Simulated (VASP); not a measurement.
VASP runs on BaTiO3 (cubic perovskite) share one base input (PBE GGA, plane waves, VASP's PBE PAW potentials (set 64)) and change the settings named in each case.

### KPOINTS
```
Automatic mesh
0
Gamma
4 4 4
0 0 0
```

INCAR:
```
LMAXMIX=4   ! l cut-off of mixed one-centre charges
GGA=PE
NELM=100   ! most electronic steps
ENCUT=700   ! plane-wave cut-off (eV)
SYSTEM=BaTiO3
ISIF=2
LREAL=.FALSE.
LCHARG=.FALSE.
LASPH=.TRUE.   ! aspherical one-centre terms
LWAVE=.FALSE.
SIGMA=0.05
PREC=Accurate
ALGO=Normal
EDIFF=1E-7   ! SCF stop (eV)
ISMEAR=0   ! Gaussian
```

**POSCAR**
```
BaTiO3
1
    4.0000000000     0.0000000000     0.0000000000
    0.0000000000     4.0000000000     0.0000000000
    0.0000000000     0.0000000000     4.0000000000
Ba Ti O
1 1 3
Direct
  0.0000000000   0.0000000000   0.0000000000
  0.5000000000   0.5000000000   0.5000000000
  0.5000000000   0.0000000000   0.5000000000
  0.0000000000   0.5000000000   0.5000000000
  0.5000000000   0.5000000000   0.0000000000
```

POTCAR, in this order: Ba_sv Ti_sv O (PBE.64 set). Program: vasp_std.

```json
[
 {"change": "base run", "P (GPa)": "4.08", "electronic steps": "17"},
 {"change": "LOPTICS = .TRUE., NBANDS = 21, NEDOS = 601", "P (GPa)": "4.07", "electronic steps": "16"},
 {"change": "LOPTICS = .TRUE., NBANDS = 22, NEDOS = 601", "P (GPa)": "4.06", "electronic steps": "17"},
 {"change": "LOPTICS = .TRUE., NBANDS = 24, NEDOS = 601", "P (GPa)": "4.08", "electronic steps": "17"},
 {"change": "LOPTICS = .TRUE., NBANDS = 28, NEDOS = 601", "P (GPa)": "4.07", "electronic steps": "18"},
 {"change": "LOPTICS = .TRUE., NBANDS = 36, NEDOS = 601", "P (GPa)": "4.07", "electronic steps": "18"},
 {"change": "LOPTICS = .TRUE., NBANDS = 52, NEDOS = 601", "P (GPa)": "4.06", "electronic steps": "17"},
 {"change": "LOPTICS = .TRUE., NBANDS = 84, NEDOS = 601", "P (GPa)": "4.06", "electronic steps": "16"},
 {"change": "LOPTICS = .TRUE., NBANDS = 148, NEDOS = 601", "P (GPa)": "4.06", "electronic steps": "16"}
]
```

The compound is BaTiO3 in the cubic perovskite structure, the ideal cubic form; the compound distorts at low or room temperature. The cell was not relaxed at this level.
